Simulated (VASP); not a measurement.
Here is the system:

```
CoHf
1.0
    3.16315     0.00000     0.00000
    0.00000     3.16315     0.00000
    0.00000     0.00000     3.16315
Hf Co
1 1
Cartesian
  0.04851  -0.02963   0.04017
  1.53307   1.61120   1.54141
```

Method: LDA (Ceperley-Alder, Perdew-Zunger), VASP's LDA PAW potentials (set 64) (plane waves; VASP). Settings: 300 eV cut-off, 6×6×6 Γ-centred mesh, Gaussian smearing of 0.14 eV, potentials Hf_pv Co.

At this cut-off the stress carries a Pulay error, which pulls relaxed volumes low. Energy and stress use the plane-wave basis of the starting cell. The run has a spin-polarised start.

Q: The ions, cell shape and volume are relaxed. Predict the relaxed structure.

A: 
```
CoHf
1.0
    3.07570    -0.00398     0.00540
   -0.00399     3.07583    -0.00329
    0.00541    -0.00328     3.07576
Hf Co
1 1
Cartesian
 -0.00378   3.07576  -0.00315
  1.53835   1.53436   1.53880
```
Space group Pm-3m (221), at a tolerance of 0.03 Å. The cell ends with 0.00 μB, on the sites 0.00 0.00 μB.

Q: How do energy and volume change from the first to the last step?

A: The energy (σ→0) changes by -71.5 meV/atom and the volume by -8.1 %, in 14 ionic steps.

The structure comes from a computed database's HfCo entry; how it stands against other phases isn't given here. In the starting cell atoms are displaced from their ideal sites. This run relaxes it. The k-mesh is coarse (spacing up to 0.34 per Å, 2π included), so the numbers may not be converged in it. The run is one of a series of settings (EDIFFG = -0.01, IBRION = 2, ISIF = 3, NSW = 50 against the base run), some of them coarse on purpose.
